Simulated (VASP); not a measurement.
**SiF3 (a cell with a defect): single point with PBE**

SiF3 (a cell with a defect):

```
Si F
1.0
    -2.71126    2.70467    2.72728
     2.71734   -2.72725    2.75595
     2.71105    2.72704   -2.74986
Si F
1 3
Direct
  0.00593 0.99577 0.00185
  0.34899 0.33927 0.35453
  0.65920 0.99507 0.00581
  0.99221 0.00338 0.65624
```

The cell was built by a generator and needn't be a form met in nature.

```
Program             : VASP 6.6.1
Task                : single point
Functional          : PBE
Potentials or basis : VASP PAW PBE potentials, release 64 (Si, F)
Cutoff              : 520 eV
k mesh              : 4 × 4 × 4
Occupations         : gaussian, width 0.1 eV
Spin                : no spin polarisation
```

```yaml
Pressure: -1.6 GPa
Largest_force: 0.599 eV/Å
Band_gap_on_the_k_mesh: none (metal or under the smearing width)
```

Forces on the atoms (eV/Å):
```
Si   0.095 -0.080 -0.147
F   -0.276 -0.486 -0.185
F   -0.260  0.276  0.464
F    0.441  0.290 -0.132
```

Stress tensor (GPa, compression positive):
```
-1.58 -0.78  0.79
-0.78 -1.95 -1.18
 0.79 -1.18 -1.40
```

Levels at points of the mesh, in eV from the Fermi level:
| k point | band 10 | band 11 | band 12 | band 13 | band 14 | band 15 |
| --- | --- | --- | --- | --- | --- | --- |
| (0.00, 0.00, 0.00) | -5.03 | -4.96 | -4.88 | -0.83 | 5.80 | 7.35 |
| (0.50, 0.00, 0.00) | -5.02 | -4.87 | -4.44 | 0.07 | 5.24 | 6.37 |
| (0.00, 0.50, 0.00) | -5.07 | -4.93 | -4.64 | 0.01 | 5.12 | 7.21 |
| (0.50, 0.50, 0.00) | -5.05 | -5.00 | -4.60 | 0.04 | 5.16 | 6.93 |
| (0.00, 0.00, 0.50) | -5.05 | -4.88 | -4.44 | 0.02 | 5.29 | 6.39 |
| (0.50, 0.00, 0.50) | -5.04 | -4.91 | -4.43 | 0.02 | 5.20 | 6.54 |
| (0.00, 0.50, 0.50) | -5.11 | -4.97 | -4.61 | -0.04 | 5.10 | 7.25 |
| (0.50, 0.50, 0.50) | -4.99 | -4.93 | -4.27 | 0.46 | 5.74 | 5.93 |

Run time: 42 s on 1 thread of Intel(R) Xeon(R) Platinum 8259CL CPU @ 2.50GHz (Skylake/Cascade Lake), with other jobs on the host, peak memory 0.22 GiB.

Caveat: the k mesh is coarse (spacing up to 0.41 Å⁻¹), so the values aren't converged; an odd number of electrons without spin polarisation forces a metal; a magnetic or distorted state may lie lower.
